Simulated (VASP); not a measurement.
OSZICAR of a VASP run on K (bcc):

### OSZICAR
```
       N       E                     dE             d eps       ncg     rms          rms(c)
DAV:   1     0.303899723368E+02    0.30390E+02   -0.34297E+03   904   0.731E+02
DAV:   2    -0.701957146868E+01   -0.37410E+02   -0.37297E+02   904   0.205E+02
DAV:   3    -0.834551833184E+01   -0.13259E+01   -0.13167E+01  1600   0.316E+01
DAV:   4    -0.836429410833E+01   -0.18776E-01   -0.18757E-01  1256   0.310E+00
DAV:   5    -0.836471411196E+01   -0.42000E-03   -0.42000E-03  1640   0.253E-01    0.203E+00
DAV:   6    -0.654617520052E+01    0.18185E+01   -0.15105E+00   920   0.118E+01    0.996E-01
DAV:   7    -0.600151339856E+01    0.54466E+00   -0.27151E-01  1144   0.477E+00    0.627E-01
DAV:   8    -0.633218515549E+01   -0.33067E+00   -0.20813E-01   928   0.371E+00    0.355E-01
DAV:   9    -0.589792665464E+01    0.43426E+00   -0.16854E-01   896   0.345E+00    0.547E-02
DAV:  10    -0.602719702446E+01   -0.12927E+00   -0.51709E-02  1024   0.220E+00    0.736E-02
DAV:  11    -0.602714362965E+01    0.53395E-04   -0.16466E-03  1696   0.255E-01    0.885E-02
DAV:  12    -0.601880660082E+01    0.83370E-02   -0.85087E-03   904   0.135E+00    0.103E-01
DAV:  13    -0.594822072475E+01    0.70586E-01   -0.15761E-02   992   0.129E+00    0.183E-01
DAV:  14    -0.601157618970E+01   -0.63355E-01   -0.37903E-02   920   0.160E+00    0.173E-01
DAV:  15    -0.601219280854E+01   -0.61662E-03   -0.41446E-03   944   0.558E-01    0.159E-01
DAV:  16    -0.601218037950E+01    0.12429E-04   -0.18623E-04  1528   0.532E-02    0.155E-01
DAV:  17    -0.601247582979E+01   -0.29545E-03   -0.54404E-05  1128   0.819E-02    0.151E-01
DAV:  18    -0.601225869628E+01    0.21713E-03   -0.68107E-04   912   0.251E-01    0.149E-01
DAV:  19    -0.601329519496E+01   -0.10365E-02   -0.25027E-03   928   0.677E-01    0.142E-01
DAV:  20    -0.601332435300E+01   -0.29158E-04   -0.63297E-05  1496   0.833E-02    0.138E-01
DAV:  21    -0.601391004042E+01   -0.58569E-03   -0.34858E-04   928   0.187E-01    0.124E-01
DAV:  22    -0.601344326465E+01    0.46678E-03   -0.13664E-04   928   0.118E-01    0.890E-02
DAV:  23    -0.601347779789E+01   -0.34533E-04   -0.86912E-05   928   0.110E-01    0.773E-02
DAV:  24    -0.601318644339E+01    0.29135E-03   -0.24553E-04   944   0.121E-01    0.746E-02
DAV:  25    -0.601319922854E+01   -0.12785E-04   -0.11342E-05  1112   0.267E-02    0.722E-02
DAV:  26    -0.601319783076E+01    0.13978E-05   -0.75866E-06  1032   0.365E-02
   1 F= -.60131978E+01 E0= -.60133605E+01  d E =-.601320E+01
```

Which electronic solver shows in the log?

It is blocked Davidson (ALGO = Normal, or the opening steps of other solvers). The INCAR had ALGO = Normal.

Can the final energy be trusted as converged?

Self-consistency was reached. It stopped with EDIFF = 1E-5, NELM = 100, NSW = 20 and EDIFFG = -0.03 after 1 ionic step (r2SCAN meta-GGA, plane waves, VASP's PBE PAW potentials (set 64)).

The compound is K in the bcc structure. It was relaxed first.
